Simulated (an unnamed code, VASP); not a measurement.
**Cross-check of GdN (rocksalt prototype) between VASP and the unnamed code**

Aim: how closely do two programs agree when they are given the same cell, functional and k mesh? The cell is invented: As first built, before any earlier steps moved the atoms or strained the cell (in the runner's words): rocksalt prototype, lattice guessed from radii. It may not be a known or stable phase. The cell is taken from a series of runs on this material, whose earlier steps may have relaxed, scaled, displaced or heated it; both programs get it as it stands.

Main program and level: unnamed code; plane waves, with VASP 6.6.1 beside it; PBE, DFT+U.

## (1) Set-up

It takes space group Fm-3m (No. 225, cubic). Conventional cell: a = 5.004 Å, b = 5.004 Å, c = 5.004 Å, α = 90.00°, β = 90.00°, γ = 90.00°. Gd has 6 N at 2.50 Å nearest. Nearest to N lie 6 Gd at 2.50 Å. As first built, before any earlier steps moved the atoms or strained the cell (in the runner's words): rocksalt prototype, lattice guessed from radii. Farther neighbours and most contacts between anions are not listed.

## (2) the unnamed code: single point, PBE, DFT+U

The unnamed code runs on its default PAW (the set named soft_2) files.

With cell and atoms fixed, the geometry can't cause a difference; cores, projectors, grids and the points listed under the comparison can.

Input file input.yaml:

```yaml
crystal:
  lattice:
    - [0.0, -2.502081428, -2.502081428]
    - [-5.004162856, 0.0, 0.0]
    - [2.502081428, 5.004162856, -2.502081428]
  atoms:
    - { symbol: Gd, position: [0.666666667, 0.666666667, 0.333333333], spin: 7.0 }
    - { symbol: Gd, position: [0.333333333, 0.333333333, 0.666666667], spin: 7.0 }
    - { symbol: Gd, position: [0.0, 0.0, 0.0], spin: -7.0 }
    - { symbol: "N", position: [0.666666667, 0.166666667, 0.333333333] }
    - { symbol: "N", position: [0.333333333, 0.833333333, 0.666666667] }
    - { symbol: "N", position: [0.0, 0.5, 0.0] }
magnetization:
  spin_polarized: true
kpoints:
  mp_grid: { grid: [11, 11, 11] }
hamiltonian:
  xc: pbe
  hubbard:
    sites:
      - { species: Gd, l: f, u_eff: 6.0 }
      - { site: 0, l: f, u_eff: 6.0, starting_ns: [{ spin: up, occupation_matrix: gd1_major }, { spin: down, occupation_matrix: gd1_minor }] }
      - { site: 1, l: f, u_eff: 6.0, starting_ns: [{ spin: up, occupation_matrix: gd1_major }, { spin: down, occupation_matrix: gd1_minor }] }
      - { site: 2, l: f, u_eff: 6.0, starting_ns: [{ spin: up, occupation_matrix: gd1_minor }, { spin: down, occupation_matrix: gd1_major }] }
    projectors: ortho-atomic
    occupation_matrices:
      gd1_major:
        matrix:
          - [0.998, 0.0, 0.0, 0.0, 0.0, 0.0, 0.0]
          - [0.0, 0.999, 0.0, 0.0, 0.0, 0.0, 0.0]
          - [0.0, 0.0, 0.999, 0.0, 0.0, 0.0, 0.0]
          - [0.0, 0.0, 0.0, 0.999, 0.0, 0.0, 0.0]
          - [0.0, 0.0, 0.0, 0.0, 0.999, 0.0, 0.0]
          - [0.0, 0.0, 0.0, 0.0, 0.0, 0.998, 0.0]
          - [0.0, 0.0, 0.0, 0.0, 0.0, 0.0, 0.998]
      gd1_minor:
        matrix:
          - [0.011, 0.0, 0.0, 0.0, 0.0, 0.0, 0.0]
          - [0.0, 0.007, 0.0, 0.0, 0.0, -0.004, 0.0]
          - [0.0, 0.0, 0.007, 0.0, 0.0, 0.0, 0.004]
          - [0.0, 0.0, 0.0, 0.004, 0.0, 0.0, 0.0]
          - [0.0, 0.0, 0.0, 0.0, 0.001, 0.0, 0.0]
          - [0.0, -0.004, 0.0, 0.0, 0.0, 0.009, 0.0]
          - [0.0, 0.0, 0.004, 0.0, 0.0, 0.0, 0.009]
scf:
  occupations: { method: fermi_dirac, width: 0.05 }
output:
  eigenvalues: true
```

On the command line:

```
$ dft run input.yaml --threads 4 --pin off --max-ram 8192MiB --backend cpu --events-out ev --progress --plain --runs-dir out
```

Numbers of over 12 decimals in the logs are rounded to 6 here.

The program printed:

```text
Warning: crystal.symmetry: narrowed to the stabiliser of the occupation matrices — unitary ops 8 → 4; lowered by the specified shells (site 0, l: f), (site 1, l: f), (site 2, l: f); largest admitted image defect 4.4e-16, smallest excluded 1.1e-3 — at a rounding scale rather than a splitting's, so precision (not physics) most likely lowered the group: (i) a fixed point transcribed at too few decimals — re-emit the block at full precision (to 7 decimals or more, rounded to nearest) from a symmetrised source (a converged report's `n_mat` / `n_mat_spinor`) (of a frozen-density pass: in the run whose state it reads); [rest of the remark cut]
Engine: dft, aarch64-unknown-linux-gnu
Pseudopotentials: kind: paw
Pseudopotential: Gd, paw, valence charge 18, recommended cutoff 420 eV (normal), Gd.paw
Pseudopotential: N, paw, valence charge 5, recommended cutoff 420 eV (normal), N.paw
Functional definition: PBE
  parameter kappa = 0.804
  parameter beta = 0.066725
  exchange = pbe_x(kappa = kappa, mu = beta*pi^2/3)
  correlation = pbe_c(beta = beta)
Crystal: 6 atoms, lattice volume = 93.984 Å³
Basis set: ecut = 420 eV, 1821 PW (Γ)
Bands: 54, of which v1, the nominal top of the filled ones, is band 35 counted from 1 (34 counted from 0)
Symmetry: 4 space group operations
k-points: 366 of 1331
Non-local potential: Gd, projectors of the file, l = 0: 3, l = 1: 2, l = 2: 2, l = 3: 3
Non-local potential: N, projectors of the file, l = 0: 2, l = 1: 2, l = 2: 1
PAW form: soft (Blöchl's): semilocal exchange-correlation on the pseudo side does not see the compensation charge
PAW one-centre angular grid: Gd, 590 points (default); XC on 64 Gauss nodes
PAW one-centre angular grid: N, 110 points (default); XC on 64 Gauss nodes
Initial density: superposition of atomic densities (chi_scale 0.1, normalization cell, long waves kept (reshape's long-wave potential 0.00 eV rms))
Starting moments: Σ|m| = 21 μB on 3 of 6 sites
Initial wavefunctions: pseudopotential atomic-orbital guess
Functional: x = pbe(κ = 0.804, μ = 0.219515), c = pbe(β = 0.066725)
SCF iter   1: F=—  HF=-29157.390713 eV  |F-HF|=—  |Δ(HF+E_count)|=         —  Δρ=5.46e-2 (↑4.37e-2 ↓5.46e-2)  dr2=3.22e0  dr2_m=1.32e0  M=7.000 μB ∫|m|=21.271 μB  β_m=1.00  ethr=3.10e-3  ⟨swp⟩=5.7  Hψ=131542  notcnv=0  defer=1243
preconditioner: auto → Resta (q_TF=auto, 2.591 Å⁻¹)  ε∞=5.5  [insulator: Δε(μ)=0.374 eV  Ē_g=14.367 eV  σ=0.050 eV  W_gap=0.95  n_scr=34 (ndim 8)  ℏωp=30.4 eV  f_vac=0.000  D(μ)=0.01/eV (n_scr^D=0)  ε∞_Penn≈5.5]
spin=Collinear: Resta preconditioning applied to the charge; magnetization (m = ρ↑ − ρ↓) channel mixes plain (no charge-response kernel on spin).
SCF iter   2: F=—  HF=-29157.077896 eV  |F-HF|=—  |Δ(HF+E_count)|=   3.13e-1  Δρ=2.12e-2 (↑2.01e-2 ↓2.12e-2)  dr2=9.28e-1  dr2_m=1.35e-2  M=7.000 μB ∫|m|=21.378 μB  β_m=1.00  ethr=3.10e-3  ⟨swp⟩=3.9  Hψ=78978  notcnv=0  defer=9078
preconditioner: auto → Kerker (q_TF=auto, 2.591 Å⁻¹)  [metal: Δε(μ)=0.079 eV  Ē_g=14.290 eV  σ=0.050 eV  W_gap=0.35  n_scr=34 (ndim 8)  ℏωp=30.4 eV  f_vac=0.000  D(μ)=0.08/eV (n_scr^D=0)]
spin=Collinear: Kerker preconditioning applied to the charge; magnetization (m = ρ↑ − ρ↓) channel mixes plain (no charge-response kernel on spin).
SCF iter   3: F=—  HF=-29157.128605 eV  |F-HF|=—  |Δ(HF+E_count)|=   5.07e-2  Δρ=1.20e-2 (↑1.20e-2 ↓1.19e-2)  dr2=2.36e-1  dr2_m=1.00e-3  M=6.998 μB ∫|m|=21.420 μB  β_m=1.00  ethr=1.34e-3  ⟨swp⟩=3.4  Hψ=51532  notcnv=0  defer=8942
SCF iter   4: F=—  HF=-29157.156424 eV  |F-HF|=—  |Δ(HF+E_count)|=   2.78e-2  Δρ=2.19e-3 (↑2.19e-3 ↓2.01e-3)  dr2=6.08e-3  dr2_m=1.01e-3  M=6.999 μB ∫|m|=21.432 μB  β_m=1.00  ethr=3.42e-4  ⟨swp⟩=2.3  Hψ=70322  notcnv=0  defer=8881
SCF iter   5: F=—  HF=-29157.185603 eV  |F-HF|=—  |Δ(HF+E_count)|=   2.92e-2  Δρ=1.75e-3 (↑1.75e-3 ↓1.51e-3)  dr2=3.57e-3  dr2_m=4.38e-4  M=6.999 μB ∫|m|=21.438 μB  β_m=0.30  ethr=8.82e-6  ⟨swp⟩=2.0  Hψ=59668  notcnv=0  defer=8881
Mixer restart at iter 5: flushing history
spin-set hold released at iteration 5 (site moments contracting): the magnetisation degrees of freedom join the quasi-Newton model from the next iteration; the mixer history was flushed
SCF iter   6: F=—  HF=-29157.200874 eV  |F-HF|=—  |Δ(HF+E_count)|=   1.53e-2  Δρ=1.37e-3 (↑1.37e-3 ↓1.20e-3)  dr2=2.53e-3  dr2_m=2.10e-4  M=6.999 μB ∫|m|=21.438 μB  β_m=0.64  ethr=5.18e-6  ⟨swp⟩=2.1  Hψ=58796  notcnv=0  defer=8881
SCF iter   7: F=—  HF=-29157.217437 eV  |F-HF|=—  |Δ(HF+E_count)|=   1.66e-2  Δρ=3.65e-4 (↑3.33e-4 ↓3.65e-4)  dr2=3.19e-4  dr2_m=2.20e-5  M=6.999 μB ∫|m|=21.440 μB  β_m=0.82  ethr=3.67e-6  ⟨swp⟩=2.0  Hψ=61318  notcnv=0  defer=8881
SCF iter   8: F=—  HF=-29157.217532 eV  |F-HF|=—  |Δ(HF+E_count)|=   9.53e-5  Δρ=1.65e-4 (↑1.49e-4 ↓1.65e-4)  dr2=9.54e-5  dr2_m=1.88e-6  M=6.999 μB ∫|m|=21.441 μB  β_m=0.91  ethr=4.62e-7  ⟨swp⟩=1.8  Hψ=41550  notcnv=0  defer=8881
SCF iter   9: F=—  HF=-29157.217577 eV  |F-HF|=—  |Δ(HF+E_count)|=   4.51e-5  Δρ=6.67e-5 (↑6.67e-5 ↓5.61e-5)  dr2=7.99e-6  dr2_m=2.24e-7  M=6.999 μB ∫|m|=21.443 μB  β_m=0.93  ethr=1.38e-7  ⟨swp⟩=2.0  Hψ=61003  notcnv=0  defer=8881
SCF iter  10: F=—  HF=-29157.217580 eV  |F-HF|=—  |Δ(HF+E_count)|=   2.60e-6  Δρ=2.67e-5 (↑2.16e-5 ↓2.67e-5)  dr2=1.99e-6  dr2_m=1.52e-7  M=6.999 μB ∫|m|=21.443 μB  β_m=0.86  ethr=1.16e-8  ⟨swp⟩=2.0  Hψ=56334  notcnv=0  defer=8881
SCF iter  11: F=—  HF=-29157.217579 eV  |F-HF|=—  |Δ(HF+E_count)|=   9.08e-7  Δρ=1.36e-5 (↑1.16e-5 ↓1.36e-5)  dr2=6.07e-7  dr2_m=2.48e-8  M=6.999 μB ∫|m|=21.443 μB  β_m=0.91  ethr=2.89e-9  ⟨swp⟩=2.7  Hψ=59303  notcnv=0  defer=8881
iter 12 met the thresholds in force, and the SCF goes on: an eigenvalue changes by 0.73 meV, over its tolerance of 0.50 meV (output.eigenvalues, Limitations)
SCF iter  12: F=-29157.217579 eV  HF=-29157.217579 eV  |F-HF|=3.95e-8  |Δ(HF+E_count)|=   6.36e-8  Δρ=4.43e-6 (↑4.43e-6 ↓3.35e-6)  dr2=4.28e-8  dr2_m=2.88e-9  M=6.999 μB ∫|m|=21.443 μB  β_m=0.80  ethr=1.45e-10  ⟨swp⟩=9.9  Hψ=176812  notcnv=0
SCF iter  13: F=-29157.217579 eV  HF=-29157.217579 eV  |F-HF|=3.27e-10  |Δ(HF+E_count)|=   6.66e-9  Δρ=7.83e-7 (↑7.58e-7 ↓7.83e-7)  dr2=1.41e-9  dr2_m=1.89e-10  M=6.999 μB ∫|m|=21.443 μB  ethr=6.20e-11  ⟨swp⟩=2.0  Hψ=117488  notcnv=0
SCF 1 converged in 13 iterations: F = -29157.217579 eV  dr2 = 1.41e-9
  greatest PAW one-centre occupation: 0.999 electrons in one spin orbital (limit 2), on the Gd atom at site 2 (counted from 0), in its partial waves of l = 0
SCF converged after 13 iterations
an eigenvalue changed by more than its tolerance at an iteration that met the thresholds in force, so the SCF went on 1 time: the last check found none over its tolerance
Magnetization: 6.9988 μB (37.9994 up, 31.0006 down)
Absolute magnetization: 21.4434 μB (∫|ρ↑−ρ↓|, with the PAW one-centre terms)
Spin contamination: 7.0420 ħ² per cell (⟨S²⟩ above its minimum at these occupations)
Per-site moments (μB) at R_I (Å): [(6.927383, 1.032109), (6.927383, 1.032109), (-6.918591, 1.032109), (-0.048849, 1.032109), (-0.048849, 1.032109), (-0.051881, 1.032109)]
Free energy (F): -29157.217579 eV
Harris-Foulkes:  -29157.217579 eV  (|F-HF|=3.27e-10)
Internal energy: -29157.216372 eV  (E = F + TS)
E sigma→0 (E₀):  -29157.216976 eV
Entropy (-TS):   -0.001207 eV (-0.201 meV/atom)
Fermi energy:    14.262049 eV
--- Per-component energies (eV) ---
  E_band       = 125.823918
  E_kinetic    = 1608.868260
  E_local      = -5730.071588  (includes V_loc(G=0)·N_el)
  E_nonlocal   = 986.392468
  E_hartree    = 2339.961839
  E_xc         = -889.043837
  E_vxc        = -999.426974  (∫ρ·V_xc dr)
  E_hubbard    = 0.495397  (on-site DFT+U / exact-exchange correction)
  E_vhub       = -62.342707  (the Hubbard potential's part of the band-sum identity)
  E_paw        = -19720.584211  (= ΣΔE_a)
  E_vpaw       = -357.516893  (= ΣTr[D̂ρ^β])
  E_aug_tail   = 0.000277  (compensation charges beyond the density's cutoff)
  E_ewald      = -7753.234978
  E_smearing   = -0.001207  (= −TS)
  E_closure    = 0.000000  (closes the sum)
  Σ components = -29157.217579   (vs F -29157.217579, Δ=0.00e0)
--- Specified on-site occupations, and those of the state reported ---
  electrons in the specified blocks: 21.1140 specified, 21.1112 found
  site 2 (l=f) ↑: largest change of an orbital's occupation 0.0011; electrons 0.0480 specified, 0.0460 found; spectral distance 0.0015
  site 1 (l=f) ↓: largest change of an orbital's occupation 0.0009; electrons 0.0480 specified, 0.0464 found; spectral distance 0.0013
  site 0 (l=f) ↓: largest change of an orbital's occupation 0.0009; electrons 0.0480 specified, 0.0464 found; spectral distance 0.0013
  site 2 (l=f) ↓: largest change of an orbital's occupation 0.0007; electrons 6.9900 specified, 6.9910 found; spectral distance 0.0008
  site 0 (l=f) ↑: largest change of an orbital's occupation 0.0006; electrons 6.9900 specified, 6.9907 found; spectral distance 0.0007
  site 1 (l=f) ↑: largest change of an orbital's occupation 0.0006; electrons 6.9900 specified, 6.9907 found; spectral distance 0.0007
--- Band table (eV; the first three rows and the last of 732) ---
  k-point 0 ↑: bands = [... 31 lower, 12.4725, 12.5910, 12.7275, 12.8527, 14.3096, 14.3103, 14.3158, 16.9308, ... 15 higher]
  k-point 1 ↑: bands = [... 31 lower, 12.2981, 12.7352, 12.8369, 12.8723, 14.1067, 14.1944, 14.2611, 16.5646, ... 15 higher]
  k-point 2 ↑: bands = [... 31 lower, 12.3847, 12.7681, 12.9205, 13.1719, 13.6234, 13.8861, 14.1232, 15.8780, ... 15 higher]
  k-point 365 ↓: bands = [... 31 lower, 17.4187, 17.8198, 18.4246, 18.7133, 18.7746, 18.8850, 18.9414, 18.9544, ... 15 higher]
Occupation matrices written to <dir>
```

Elapsed: 71 s, on 4 threads of Arm Neoverse V2, shared host; peak memory 3 GiB.

Reading the cycles: dr2 is the Hartree energy of the density residual (eV), the measure of convergence; HF is the Harris–Foulkes estimate of the energy, which meets the free energy F at convergence.

(Continued in part 2 of 2.)

[Lines on the potential files, build, host, timing and source positions are cut from VASP's logs without a mark.]

[Logs are printed without paths, hosts, clocks, repeated set-up lines and the standing remarks that a program may print on its own settings, such as how far it seeks lower states.]

[Hosts, paths, dates, database ids (printed as entryN), source tags and the programs' standing remarks are cut or masked in the printed files.]

[VASP runs that did not converge can be left out without a line of their own.]
